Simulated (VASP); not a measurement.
# LiTi3 (Pm-3m) in VASP: relaxation of volume and atoms at fixed shape with PBEsol

Aim: the relaxation of volume and atoms at fixed shape of LiTi3 with PBEsol.

All numbers are computed with VASP 6.6.1; they aren't measurements. Logs are shortened: lines on timing, memory, paths and dates and some standing lists are left out, and cuts for length are marked.

## 1. The cell of the first run

Symmetry: Pm-3m, No. 221, cubic system. Conventional cell: a = 4.202 Å, b = 4.202 Å, c = 4.202 Å, α = 90.00°, β = 90.00°, γ = 90.00°. Ti (site symmetry 4/mmm) has 8 Ti at 2.97 Å and 4 Li at 2.97 Å within 3.9 Å. Li (site symmetry m-3m) has 12 Ti at 2.97 Å within 3.9 Å.

## 2. Relaxation of volume and atoms at fixed shape, PBEsol

File INCAR:

```
PREC     = Accurate       # precision mode
ENCUT    = 600            # plane-wave cutoff, eV
EDIFF    = 1E-6           # SCF threshold, eV
ISMEAR   = 1              # smearing method
SIGMA    = 0.05           # smearing width, eV
LREAL    = False          # projectors in reciprocal space
LASPH    = True           # aspherical terms in the spheres
NELM     = 100            # most SCF steps
ALGO     = Normal         # electronic algorithm
ISIF     = 8              # what is computed and relaxed
LWAVE    = False          # write WAVECAR
LCHARG   = False          # write CHGCAR
GGA      = PS             # functional
IBRION   = 2              # ionic algorithm
NSW      = 60             # ionic steps
EDIFFG   = -0.03          # ionic threshold
```

File KPOINTS:

```
Automatic mesh
0
Gamma
  10 10 10
```

File POSCAR:

```
LiTi3
1.0
    4.2025000000      0.0000000000      0.0000000000
    0.0000000000      4.2025000000      0.0000000000
    0.0000000000      0.0000000000      4.2025000000
Ti Li
3 1
Direct
    0.0000000000      0.0000000000      0.0000000000
    0.0000000000      0.5000000000      0.5000000000
    0.5000000000      0.0000000000      0.5000000000
    0.5000000000      0.5000000000      0.0000000000
```

Potentials or basis: VASP PAW PBE potentials, release 64 (Ti_sv, Li_sv).

Run with:

```
$ cat potpaw_PBE.64/Ti_sv/POTCAR potpaw_PBE.64/Li_sv/POTCAR > POTCAR
$ mpirun -np 1 vasp_std > vasp.out
```

OUTCAR:

```text
PREC = Accurate
   ENCUT = 600
   EDIFF = 1E-6
   ISMEAR = 1
   LREAL = False
   LASPH = True
   NELM = 100
   ISIF = 8
   GGA = PS
   IBRION = 2
   NSW = 60
   EDIFFG = -0.03

 ion  position               nearest neighbor table
   1  0.000  0.000  0.000-
   2  0.000  0.500  0.500-
   3  0.500  0.000  0.500-
   4  0.500  0.500  0.000-

  LATTYP: Found a simple cubic cell.
 ALAT       =     4.2025000000

  Lattice vectors:

 A1 = (   4.2025000000,   0.0000000000,   0.0000000000)
 A2 = (   0.0000000000,   4.2025000000,   0.0000000000)
 A3 = (   0.0000000000,   0.0000000000,   4.2025000000)

Analysis of symmetry for initial positions (statically):
=====================================================================
 Subroutine PRICEL returns:
 Original cell was already a primitive cell.

 Routine SETGRP: Setting up the symmetry group for a
 simple cubic supercell.

 Subroutine GETGRP returns: Found 48 space group operations
 (whereof 16 operations were pure point group operations)
 out of a pool of 48 trial point group operations.

The static configuration has the point symmetry D_4h.
 The point group associated with its full space group is O_h .

Analysis of symmetry for dynamics (positions and initial velocities):
=====================================================================
 Subroutine PRICEL returns:
 Original cell was already a primitive cell.

 Routine SETGRP: Setting up the symmetry group for a
 simple cubic supercell.

 Subroutine GETGRP returns: Found 48 space group operations
 (whereof 16 operations were pure point group operations)
 out of a pool of 48 trial point group operations.

The dynamic configuration has the point symmetry D_4h.
 The point group associated with its full space group is O_h .

 Subroutine INISYM returns: Found 48 space group operations
 (whereof 16 operations are pure point group operations),
 and found     1 'primitive' translations

----------------------------------------------------------------------------------------

                                     Primitive cell

  volume of cell :      74.2204

  direct lattice vectors                    reciprocal lattice vectors
     4.202500000  0.000000000  0.000000000     0.237953599  0.000000000  0.000000000
     0.000000000  4.202500000  0.000000000     0.000000000  0.237953599  0.000000000
     0.000000000  0.000000000  4.202500000     0.000000000  0.000000000  0.237953599

  length of vectors
     4.202500000  4.202500000  4.202500000     0.237953599  0.237953599  0.237953599

  position of ions in fractional coordinates (direct lattice)
     0.000000000  0.000000000  0.000000000
     0.000000000  0.500000000  0.500000000
     0.500000000  0.000000000  0.500000000
     0.500000000  0.500000000  0.000000000

  ion indices of the primitive-cell ions
   primitive index   ion index
                 1           1
                 2           2
                 3           3
                 4           4

----------------------------------------------------------------------------------------

 KPOINTS: Automatic mesh

Automatic generation of k-mesh.
 Grid dimensions read from file:
 generate k-points for:   10   10   10

 Generating k-lattice:

  Cartesian coordinates                     Fractional coordinates (reciprocal lattice)
     0.023795360  0.000000000  0.000000000     0.100000000  0.000000000  0.000000000
     0.000000000  0.023795360  0.000000000     0.000000000  0.100000000  0.000000000
     0.000000000  0.000000000  0.023795360     0.000000000  0.000000000  0.100000000

  Length of vectors
     0.023795360  0.023795360  0.023795360

  Shift w.r.t. Gamma in fractional coordinates (k-lattice)
     0.000000000  0.000000000  0.000000000

 Subroutine IBZKPT returns following result:
 ===========================================

 Found     56 irreducible k-points:

 Following reciprocal coordinates:
            Coordinates               Weight
  0.000000  0.000000  0.000000      1.000000
  0.100000  0.000000  0.000000      6.000000
  0.200000  0.000000  0.000000      6.000000
  0.300000  0.000000  0.000000      6.000000
  0.400000  0.000000  0.000000      6.000000
  0.500000  0.000000  0.000000      3.000000
[... 16 lines left out ...]
  0.200000  0.100000  0.100000     24.000000
  0.300000  0.100000  0.100000     24.000000
 [... further k-points ...]
   k-points           NKPTS =     56   k-points in BZ     NKDIM =     56   number of bands    NBANDS=     23
   number of dos      NEDOS =    301   number of ions     NIONS =      4
   total plane-waves  NPLWV =  46656
   dimension x,y,z NGX =    36 NGY =   36 NGZ =   36
   dimension x,y,z NGXF=    72 NGYF=   72 NGZF=   72
   ions per type =               3   1
   NGX,Y,Z   is equivalent  to a cutoff of  14.24, 14.24, 14.24 a.u.
   NGXF,Y,Z  is equivalent  to a cutoff of  28.48, 28.48, 28.48 a.u.
 SYSTEM =  unknown system
   PREC   = accura    normal or accurate (medium, high low for compatibility)
   ISTART =      0    job   : 0-new  1-cont  2-samecut
   ICHARG =      2    charge: 1-file 2-atom 10-const
   ISPIN  =      1    spin polarized calculation?
   LNONCOLLINEAR =      F non collinear calculations
   LSORBIT =      F    spin-orbit coupling
   LASPH  =      T    aspherical Exc in radial PAW
   ENCUT  =  600.0 eV  44.10 Ry    6.64 a.u.   8.39  8.39  8.39*2*pi/ulx,y,z
   NELM   =    100;   NELMIN=  2; NELMDL= -5     # of ELM steps
   EDIFF  = 0.1E-05   stopping-criterion for ELM
   LREAL  =      F    real-space projection
   EDIFFG = -.3E-01   stopping-criterion for IOM
   NSW    =     60    number of steps for IOM
   IBRION =      2    ionic relax: 0-MD 1-quasi-New 2-CG
   NFREE  =      1    steps in history (QN), initial steepest desc. (CG)
   ISIF   =      8    stress and relaxation
   ISYM   =      2    0-nonsym 1-usesym 2-fastsym
   POTIM  = 0.5000    time-step for ionic-motion
   TEBEG  =    0.0;   TEEND  =   0.0 temperature during run
   PSTRESS=    0.0 pullay stress
   NELECT =      39.0000    total number of electrons
   NUPDOWN=      -1.0000    fix difference up-down
   EMIN   =  10.00;   EMAX   =-10.00  energy-range for DOS
   EFERMI =   0.00;   METHOD = LEGACY
   ISMEAR =     1;   SIGMA  =   0.05  broadening in eV -4-tet -1-fermi 0-gaus
   EFERMI_NEDOS =   21; number of points for ismear=-14 and -15
   IALGO  =     38    algorithm
   IMIX   =      4    mixing-type and parameters
     AMIX     =   0.40;   BMIX     =  1.00
     AMIX_MAG =   1.60;   BMIX_MAG =  1.00
  volume/ion in A,a.u.               =      18.56       125.22
  Fermi-wavevector in a.u.,A,eV,Ry     =   1.321058  2.496438 23.744819  1.745195
  Thomas-Fermi vector in A             =   2.450840
   LORBIT       =      0    0 simple, 1 ext, 2 COOP (PROOUT), +10 PAW based schemes
   GGA     = PS    functional components
   LHFCALC =     F    Hartree Fock is set to
   AEXX    =    0.0000 exact exchange contribution
   IVDW    =     0    specifies the selected vdW correction
   LEPSILON=     F    determine dielectric tensor
   LRPA    =     F    only Hartree local field effects (RPA)
 conjugate gradient relaxation of ions
 non-spin polarized calculation
 Methfessel and Paxton  Order N= 1 SIGMA  =   0.05
  energy-cutoff  :      600.00
  volume of cell :       74.22
 maximum number of plane-waves:      2517
 NGX is ok and might be reduce to    36
   NGX = 17   NGY = 17   NGZ = 17

--------------------------------------- Ionic step        1  -------------------------------------------

 number of electron      39.0000000 magnetization

 Free energy of the ion-electron system (eV)
  ---------------------------------------------------
  ext. energy  EPLUGINS =         0.00000000
  ---------------------------------------------------
  free energy    TOTEN  =       -25.37928370 eV

  energy without entropy =      -25.37856572  energy(sigma->0) =      -25.37904437

------------------------ aborting loop because EDIFF is reached ----------------------------------------

  FORCE on cell =-STRESS in cart. coord.  units (eV):
  Direction    XX          YY          ZZ          XY          YZ          ZX
  --------------------------------------------------------------------------------------
  -------------------------------------------------------------------------------------
  Total       -4.6321679     -4.6321679     -4.6321679     -0.0000000     -0.0000000      0.0000000
  in kB      -99.9934848    -99.9934848    -99.9934848     -0.0000000     -0.0000000      0.0000000
  external PRESSURE =     -99.9934848 kB  Pullay stress =       0.0000000 kB
[... 61 lines left out ...]
  energy  without entropy=      -25.7526738190  energy(sigma->0) =      -25.75251565

--------------------------------------- Ionic step        3  -------------------------------------------

 number of electron      38.9999985 magnetization

 Free energy of the ion-electron system (eV)
  ---------------------------------------------------
  ext. energy  EPLUGINS =         0.00000000
  ---------------------------------------------------
  free energy    TOTEN  =       -25.75706079 eV

  energy without entropy =      -25.75720084  energy(sigma->0) =      -25.75710748

 E-fermi :   6.8545     XC(G=0): -11.0843

 val. band max:        6.8477576276   @ k =   0.5000   0.4000   0.2000
 cond. band min:       6.8683297709   @ k =   0.4000   0.3000   0.3000
 fundamental gap:      0.0205721433
 Fermi energy:         6.8545127801

 k-point     1 :       0.0000    0.0000    0.0000
  band No.  band energies     occupation
      1     -49.4067      2.00000
      2     -49.2307      2.00000
      3     -49.2307      2.00000
      4     -36.7892      2.00000
      5     -25.9717      2.00000
      6     -25.9717      2.00000
[... 613 lines left out ...]
     22       7.9468      0.00000
     23       8.2183      0.00000

 [... further k-points ...]

------------------------ aborting loop because EDIFF is reached ----------------------------------------

  FORCE on cell =-STRESS in cart. coord.  units (eV):
  Direction    XX          YY          ZZ          XY          YZ          ZX
  --------------------------------------------------------------------------------------
  -------------------------------------------------------------------------------------
  Total        0.0134354      0.0134354      0.0134354      0.0000000     -0.0000000      0.0000000
  in kB        0.3391885      0.3391885      0.3391885      0.0000000     -0.0000000      0.0000000
  external PRESSURE =       0.3391885 kB  Pullay stress =       0.0000000 kB
[... 19 lines left out ...]
  FREE ENERGIE OF THE ION-ELECTRON SYSTEM (eV)
  ---------------------------------------------------
  free  energy   TOTEN  =       -25.7570607925 eV

  energy  without entropy=      -25.7572008404  energy(sigma->0) =      -25.75710748

 reached required accuracy - stopping structural energy minimisation
```

It took 2.9 min on 1 thread of AMD EPYC 9R45 (Zen 5), shared host; peak memory 0.24 GiB.

Results:

```
Free energy                           : -25.7571 eV
Relaxed volume                        : 15.87 Å³/atom
Relaxed cell                          : a = 3.989 Å, b = 3.989 Å, c = 3.989 Å, α = 90.00°, β = 90.00°, γ = 90.00°
Space group after relaxing (to 0.1 Å) : Pm-3m (No. 221)
Energy gained by relaxing             : 94.4 meV/atom
Ionic steps                           : 3
Pressure after relaxing               : 0.0 GPa
Band gap on the k mesh                : zero (an odd number of electrons rules out a gap without spin polarisation)
```

Step by step:
```
step  energy change (eV)  largest force (eV/Å)  pressure (GPa)  volume (Å³)
   1              0.0000                0.0000          -10.00        74.22
   2             -0.3732                0.0000            1.43        62.46
   3             -0.3778                0.0000            0.03        63.46
```

Final structure:
```
Ti Li
1.0
     3.98878    0.00000    0.00000
     0.00000    3.98878    0.00000
     0.00000    0.00000    3.98878
Ti Li
3 1
Direct
  0.00000 0.00000 0.00000
  0.00000 0.50000 0.50000
  0.50000 0.00000 0.50000
  0.50000 0.50000 0.00000
```

Caveat: the cutoff is under 1.25 times the usual one of these potentials, so pressure, stress and relaxed cells hold a basis-set (Pulay) error; the PAW data sets were made with another functional, which shifts forces and pressure a little.

The gap in the log of VASP goes by the Fermi energy; the results here count the filled bands.